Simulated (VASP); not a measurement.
Output of a VASP run:

**OUTCAR**
```
 ion  position               nearest neighbor table
   1  0.500  0.000  0.336-   6 2.57   6 2.57   6 2.57   6 2.57   7 2.57   7 2.57   2 2.96   2 2.96
  LATTYP: Found a simple orthorhombic cell.
 ALAT       =     2.9647908540
 B/A-ratio  =     1.4142135593
 C/A-ratio  =     8.6202796609
 Subroutine PRICEL returns:
 Original cell was already a primitive cell.
 Subroutine GETGRP returns: Found  8 space group operations
The static configuration has the point symmetry D_2h.
The dynamic configuration has the point symmetry D_2h.
 Subroutine INISYM returns: Found  8 space group operations
 Subroutine IBZKPT returns following result:
 Found     20 irreducible k-points:

 Following reciprocal coordinates:
            Coordinates               Weight
  0.000000  0.000000  0.000000      1.000000
  0.111111  0.000000  0.000000      2.000000
  0.222222  0.000000  0.000000      2.000000
  0.333333  0.000000  0.000000      2.000000
  0.444444  0.000000  0.000000      2.000000
  0.000000  0.142857  0.000000      2.000000
  0.111111  0.142857  0.000000      4.000000
  0.222222  0.142857  0.000000      4.000000
  0.333333  0.142857  0.000000      4.000000
  0.444444  0.142857  0.000000      4.000000
  0.000000  0.285714  0.000000      2.000000
  0.111111  0.285714  0.000000      4.000000
  0.222222  0.285714  0.000000      4.000000
  0.333333  0.285714  0.000000      4.000000
  0.444444  0.285714  0.000000      4.000000
  0.000000  0.428571  0.000000      2.000000
  0.111111  0.428571  0.000000      4.000000
  0.222222  0.428571  0.000000      4.000000
  0.333333  0.428571  0.000000      4.000000
  0.444444  0.428571  0.000000      4.000000
   k-points           NKPTS =     20   k-points in BZ     NKDIM =     20   number of bands    NBANDS=     69
   number of dos      NEDOS =    301   number of ions     NIONS =     10
   total plane-waves  NPLWV =  48384
   dimension x,y,z NGX =    16 NGY =   24 NGZ =  126
   dimension x,y,z NGXF=    32 NGYF=   48 NGZF=  252
   ions per type =               5   5
   PREC   = normal    normal or accurate (medium, high low for compatibility)
   ISTART =      0    job   : 0-new  1-cont  2-samecut
   ICHARG =      2    charge: 1-file 2-atom 10-const
   ISPIN  =      1    spin polarized calculation?
   LNONCOLLINEAR =      F non collinear calculations
   LSORBIT =      F    spin-orbit coupling
   INIWAV =      1    electr: 0-lowe 1-rand  2-diag
   ENCUT  =  400.0 eV  29.40 Ry    5.42 a.u.   4.83  6.84 41.68*2*pi/ulx,y,z
   NELM   =    100;   NELMIN=  4; NELMDL= -5     # of ELM steps
   EDIFF  = 0.1E-04   stopping-criterion for ELM
   LREAL  =      F    real-space projection
   NLSPLINE    = F    spline interpolate recip. space projectors
   LMAXMIX     =    4 max onsite mixed and CHGCAR
   VOSKOWN=      0    Vosko Wilk Nusair interpolation
   EDIFFG = -.3E-01   stopping-criterion for IOM
   NSW    =     50    number of steps for IOM
   NBLOCK =      1;   KBLOCK =     50    inner block; outer block
   IBRION =      2    ionic relax: 0-MD 1-quasi-New 2-CG
   NFREE  =      1    steps in history (QN), initial steepest desc. (CG)
   ISIF   =      2    stress and relaxation
   ISYM   =      2    0-nonsym 1-usesym 2-fastsym
   TEIN   =    0.0    initial temperature
   TEBEG  =    0.0;   TEEND  =   0.0 temperature during run
   SMASS  =  -3.00    Nose mass-parameter (am)
   PSTRESS=    0.0 pullay stress
   NELECT =     115.0000    total number of electrons
   EFERMI =   0.00;   METHOD = LEGACY
   ISMEAR =     1;   SIGMA  =   0.10  broadening in eV -4-tet -1-fermi 0-gaus
   IALGO  =     38    algorithm
   LDIAG  =      T    sub-space diagonalisation (order eigenvalues)
   IMIX   =      4    mixing-type and parameters
     AMIX     =   0.40;   BMIX     =  1.00
     AMIX_MAG =   1.60;   BMIX_MAG =  1.00
     AMIN     =   0.10
   GGA     = PE    functional components
   VOSKOWN =     0    Vosko Wilk Nusair interpolation
   LHFCALC =     F    Hartree Fock is set to
...
```

**OSZICAR**
```
...
   6 F= -.23339609E+02 E0= -.23338133E+02  d E =-.219064E-02
       N       E                     dE             d eps       ncg     rms          rms(c)
DAV:   1    -0.233333359060E+02    0.62819E-02   -0.10532E+01  2868   0.135E+01    0.222E-01
DAV:   2    -0.233455052904E+02   -0.12169E-01   -0.12874E-01  3773   0.339E+00    0.334E-01
DAV:   3    -0.233446304082E+02    0.87488E-03   -0.67700E-03  3145   0.146E+00    0.158E-01
DAV:   4    -0.233444892190E+02    0.14119E-03   -0.11165E-03  3596   0.425E-01    0.121E-01
DAV:   5    -0.233443557360E+02    0.13348E-03   -0.36974E-04  3301   0.475E-01    0.846E-02
DAV:   6    -0.233442749664E+02    0.80770E-04   -0.36143E-04  4750   0.339E-01    0.372E-02
DAV:   7    -0.233442597864E+02    0.15180E-04   -0.10048E-04  3264   0.228E-01    0.147E-02
DAV:   8    -0.233442629759E+02   -0.31895E-05   -0.63746E-05  2252   0.978E-02
   7 F= -.23344263E+02 E0= -.23342862E+02  d E =-.684497E-02
       N       E                     dE             d eps       ncg     rms          rms(c)
DAV:   1    -0.232916750366E+02    0.52585E-01   -0.42356E+01  2868   0.275E+01    0.587E-01
DAV:   2    -0.233520165141E+02   -0.60341E-01   -0.64782E-01  3574   0.758E+00    0.755E-01
DAV:   3    -0.233482952252E+02    0.37213E-02   -0.38993E-02  3286   0.354E+00    0.338E-01
DAV:   4    -0.233479540107E+02    0.34121E-03   -0.54350E-03  3847   0.926E-01    0.271E-01
DAV:   5    -0.233473566131E+02    0.59740E-03   -0.15224E-03  3437   0.881E-01    0.198E-01
DAV:   6    -0.233468484728E+02    0.50814E-03   -0.16968E-03  4697   0.670E-01    0.650E-02
DAV:   7    -0.233468160259E+02    0.32447E-04   -0.39964E-04  3613   0.423E-01    0.296E-02
DAV:   8    -0.233468192319E+02   -0.32060E-05   -0.15154E-04  3260   0.193E-01    0.187E-02
DAV:   9    -0.233468196908E+02   -0.45894E-06   -0.18118E-05  2036   0.508E-02
   8 F= -.23346820E+02 E0= -.23345621E+02  d E =-.940168E-02
       N       E                     dE             d eps       ncg     rms          rms(c)
DAV:   1    -0.233440479712E+02    0.27713E-02   -0.35937E+00  2868   0.786E+00    0.119E-01
DAV:   2    -0.233474564604E+02   -0.34085E-02   -0.36278E-02  3944   0.207E+00    0.163E-01
DAV:   3    -0.233471646166E+02    0.29184E-03   -0.20413E-03  3253   0.107E+00    0.759E-02
DAV:   4    -0.233471178062E+02    0.46810E-04   -0.28061E-04  3512   0.160E-01    0.579E-02
DAV:   5    -0.233470541071E+02    0.63699E-04   -0.14056E-04  3645   0.212E-01    0.321E-02
DAV:   6    -0.233470377880E+02    0.16319E-04   -0.94470E-05  3679   0.138E-01    0.908E-03
DAV:   7    -0.233470379234E+02   -0.13542E-06   -0.13035E-05  1818   0.809E-02
   9 F= -.23347038E+02 E0= -.23345783E+02  d E =-.961992E-02
       N       E                     dE             d eps       ncg     rms          rms(c)
DAV:   1    -0.233434101807E+02    0.36276E-02   -0.48697E+00  2900   0.866E+00    0.197E-01
DAV:   2    -0.233505160809E+02   -0.71059E-02   -0.77897E-02  3977   0.247E+00    0.265E-01
DAV:   3    -0.233496267781E+02    0.88930E-03   -0.38133E-03  3152   0.122E+00    0.124E-01
DAV:   4    -0.233495115807E+02    0.11520E-03   -0.70715E-04  3949   0.341E-01    0.912E-02
DAV:   5    -0.233494015221E+02    0.11006E-03   -0.33259E-04  3186   0.473E-01    0.586E-02
DAV:   6    -0.233493497610E+02    0.51761E-04   -0.29185E-04  3951   0.367E-01    0.183E-02
DAV:   7    -0.233493482202E+02    0.15409E-05   -0.69534E-05  2955   0.177E-01
  10 F= -.23349348E+02 E0= -.23348104E+02  d E =-.231030E-02
```

**OUTCAR**
```
------------------------ aborting loop because EDIFF is reached ----------------------------------------
  FORCE on cell =-STRESS in cart. coord.  units (eV):
  Direction    XX          YY          ZZ          XY          YZ          ZX
  --------------------------------------------------------------------------------------
  Total       -3.5150171     -3.9943436     -0.6003974      0.0000000      0.0000000      0.0000000
  in kB      -17.7263567    -20.1436176     -3.0278255      0.0000000      0.0000000      0.0000000
  external PRESSURE =     -13.6325999 kB  Pullay stress =       0.0000000 kB
  volume of cell :      317.70
      direct lattice vectors                 reciprocal lattice vectors
     2.964790854  0.000000000  0.000000000     0.337291920  0.000000000  0.000000000
     0.000000000  4.192847426  0.000000000     0.000000000  0.238501404  0.000000000
     0.000000000  0.000000000 25.557326298     0.000000000  0.000000000  0.039127724
 POSITION                                       TOTAL-FORCE (eV/Angst)
 -----------------------------------------------------------------------------------
      1.48240      0.00000      8.45307         0.000000     -0.000000     -0.002980
      1.48240      2.09642     10.71256         0.000000      0.000000     -0.021516
      1.48240      4.19285     12.77866         0.000000      0.000000      0.000000
      1.48240      2.09642     14.84476         0.000000      0.000000      0.021516
      1.48240      4.19285     17.10425         0.000000     -0.000000      0.002980
      0.00000      2.09642      8.64960        -0.000000      0.000000      0.007684
      0.00000      4.19285     10.65663        -0.000000     -0.000000     -0.015357
      0.00000      2.09642     12.77866         0.000000      0.000000      0.000000
      0.00000      0.00000     14.90070         0.000000     -0.000000      0.015357
      2.96479      2.09642     16.90773         0.000000      0.000000     -0.007684
 -----------------------------------------------------------------------------------
    total drift:                                0.000000      0.000000      0.000000
  FREE ENERGIE OF THE ION-ELECTRON SYSTEM (eV)
  ---------------------------------------------------
  free  energy   TOTEN  =       -23.3493482202 eV

  energy  without entropy=      -23.3456157094  energy(sigma->0) =      -23.34810405

 reached required accuracy - stopping structural energy minimisation
```
(Selected blocks of OUTCAR.)

### POSCAR
```
CuZn(110) slab
1
    2.9647908540     0.0000000000     0.0000000000
    0.0000000000     4.1928474262     0.0000000000
    0.0000000000     0.0000000000    25.5573262975
Zn Cu
5 5
Direct
  0.5000000000   0.0000000000   0.3359430000
  0.5000000000   0.5000000000   0.4179720000
  0.5000000000   0.0000000000   0.5000000000
  0.5000000000   0.5000000000   0.5820280000
  0.5000000000   0.0000000000   0.6640570000
  0.0000000000   0.5000000000   0.3359430000
  0.0000000000   0.0000000000   0.4179720000
  0.0000000000   0.5000000000   0.5000000000
  0.0000000000   0.0000000000   0.5820280000
  0.0000000000   0.5000000000   0.6640570000
```

Problem. Reconstruct the remaining input files.

Solution. Several could match; the one computed here: the input of the run itself, PBE GGA, plane waves, VASP's PBE PAW potentials (set 64).

KPOINTS:
```
Regular mesh
0
G
  9 7 1
```

**INCAR**
```
! general
SYSTEM   =  CuZn(110) slab
PREC     =  Normal
ENCUT    =  400   ! plane-wave cut-off (eV)
LREAL    =  F   ! projection in real space or not
LASPH    =  T   ! aspherical one-centre terms

! electronic loop
EDIFF    =  1E-5
NELM     =  100   ! most electronic steps
NELMIN   =  4
ALGO     =  Normal   ! blocked Davidson
LMAXMIX  =  4   ! l cut-off of mixed one-centre charges

! smearing
ISMEAR   =  1
SIGMA    =  0.1

! functional
GGA      =  PE   ! PBE

! ions
IBRION   =  2   ! conjugate gradients
NSW      =  50
ISIF     =  2   ! forces and stress, cell fixed
EDIFFG   =  -0.03

! output
LWAVE    =  T
LCHARG   =  F

! other
LDIPOL   =  T
IDIPOL   =  3
DIPOL    =  0.5 0.5 0.5
```

POTCAR, in this order: Zn Cu (PBE.64 set). Program: vasp_std.

The cell is a thin slab with vacuum, built from CuZn (CsCl type): (110) face.
